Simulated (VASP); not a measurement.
These are HSE06 screened hybrid, VASP's PBE PAW potentials (set 64) (plane waves; VASP 6.6.1) values and carry that method's errors.

A VASP calculation is set up with these files.

INCAR:
```
AEXX = 0.25
NELM = 100
ISIF = 2
LWAVE = .FALSE.
HFSCREEN = 0.2   # 1/Angstrom
LASPH = .TRUE.   # aspherical one-centre terms
SIGMA = 0.05   # width (eV)
LHFCALC = .TRUE.
SYSTEM = SiSe2
PRECFOCK = Fast
ISYM = 3
PREC = Accurate
LMAXMIX = 4
LCHARG = .FALSE.
GGA = PE
LREAL = .FALSE.   # projection in real space or not
ISMEAR = -1   # Fermi-Dirac
ENCUT = 300   # plane-wave cut-off (eV)
EDIFF = 1E-6   # SCF stop (eV)
ALGO = Normal   # blocked Davidson
```

POSCAR:
```
SiSe2
1.0
 -3.4153010000   4.8327250000   3.0029730000
  3.4153010000  -4.8327250000   3.0029730000
  3.4153010000   4.8327250000  -3.0029730000
Si Se
2 4
Direct
  0.7500000000   0.7500000000   0.0000000000
  0.2500000000   0.2500000000   0.0000000000
  0.3736400000   0.6892700000   0.0629100000
  0.6263600000   0.3107300000   0.9370900000
  0.1263600000   0.1892700000   0.3156300000
  0.8736400000   0.8107300000   0.6843700000
```

### KPOINTS
```
Automatic mesh
0
Gamma
 3 3 3
```

POTCAR, in this order: Si Se (PBE.64 set). Program: vasp_std.

The run wrote:

**OSZICAR**
```
       N       E                     dE             d eps       ncg     rms          rms(c)
DAV:   1    -0.237635440215E+04   -0.23764E+04   -0.91069E+03   320   0.832E+02
DAV:   2    -0.253125708391E+04   -0.15490E+03   -0.14993E+03   460   0.175E+02
DAV:   3    -0.254316018814E+04   -0.11903E+02   -0.11806E+02   380   0.576E+01
DAV:   4    -0.254342323869E+04   -0.26305E+00   -0.26241E+00   428   0.928E+00
DAV:   5    -0.341757832528E+02    0.25092E+04   -0.11010E+01   336   0.195E+01    0.123E+01
DAV:   6    -0.336150882196E+02    0.56070E+00   -0.14645E+00   368   0.573E+00    0.819E+00
DAV:   7    -0.335195326600E+02    0.95556E-01   -0.33007E-01   372   0.270E+00    0.488E+00
DAV:   8    -0.334911733873E+02    0.28359E-01   -0.40934E-02   376   0.109E+00    0.277E+00
DAV:   9    -0.334806527062E+02    0.10521E-01   -0.10982E-02   372   0.583E-01    0.155E+00
DAV:  10    -0.334778350759E+02    0.28176E-02   -0.32105E-03   380   0.304E-01    0.868E-01
DAV:  11    -0.334770365382E+02    0.79854E-03   -0.66437E-04   392   0.151E-01    0.485E-01
DAV:  12    -0.334768302288E+02    0.20631E-03   -0.23904E-04   388   0.974E-02    0.266E-01
DAV:  13    -0.334768093437E+02    0.20885E-04   -0.10150E-04   384   0.640E-02    0.144E-01
DAV:  14    -0.334768263240E+02   -0.16980E-04   -0.37154E-05   380   0.394E-02    0.777E-02
DAV:  15    -0.334768438361E+02   -0.17512E-04   -0.14924E-05   376   0.252E-02    0.425E-02
DAV:  16    -0.334768556520E+02   -0.11816E-04   -0.64352E-06   380   0.166E-02    0.240E-02
DAV:  17    -0.334768624991E+02   -0.68471E-05   -0.25873E-06   280   0.109E-02    0.142E-02
DAV:  18    -0.334768662148E+02   -0.37157E-05   -0.13945E-06   240   0.829E-03    0.882E-03
DAV:  19    -0.334768681530E+02   -0.19382E-05   -0.60482E-07   220   0.539E-03    0.569E-03
DAV:  20    -0.334768691322E+02   -0.97923E-06   -0.28497E-07   228   0.367E-03
   1 F= -.33476869E+02 E0= -.33476869E+02  d E =-.733402E-10
```

File OUTCAR:
```
------------------------ aborting loop because EDIFF is reached ----------------------------------------
  FORCE on cell =-STRESS in cart. coord.  units (eV):
  Direction    XX          YY          ZZ          XY          YZ          ZX
  --------------------------------------------------------------------------------------
  Total       -3.3917326     -2.7442277     -4.6048075     -0.0000000      0.0000000      0.0000000
  in kB      -27.4094109    -22.1767676    -37.2125623     -0.0000000      0.0000000      0.0000000
  external PRESSURE =     -28.9329136 kB  Pullay stress =       0.0000000 kB
  volume of cell :      198.26
      direct lattice vectors                 reciprocal lattice vectors
    -3.415301000  4.832725000  3.002973000     0.000000000  0.103461298  0.166501664
     3.415301000 -4.832725000  3.002973000     0.146399981  0.000000000  0.166501664
     3.415301000  4.832725000 -3.002973000     0.146399981  0.103461298  0.000000000
  FREE ENERGIE OF THE ION-ELECTRON SYSTEM (eV)
  ---------------------------------------------------
  free  energy   TOTEN  =       -33.4768691322 eV

  energy  without entropy=      -33.4768691322  energy(sigma->0) =      -33.47686913

  exchange ACFDT corr.  =         0.00000000  see jH, gK, PRB 81, 115126
```
(Selected blocks of OUTCAR.)

The structure comes from a computed database's SiSe2 entry; how it stands against other phases isn't given here. The cell was not relaxed at this level. The k-mesh is coarse (spacing up to 0.46 per Å, 2π included), so the numbers may not be converged in it. The run is one of a series of settings (HFRCUT removed, HFSCREEN = 0.2 against the base run), some of them coarse on purpose.
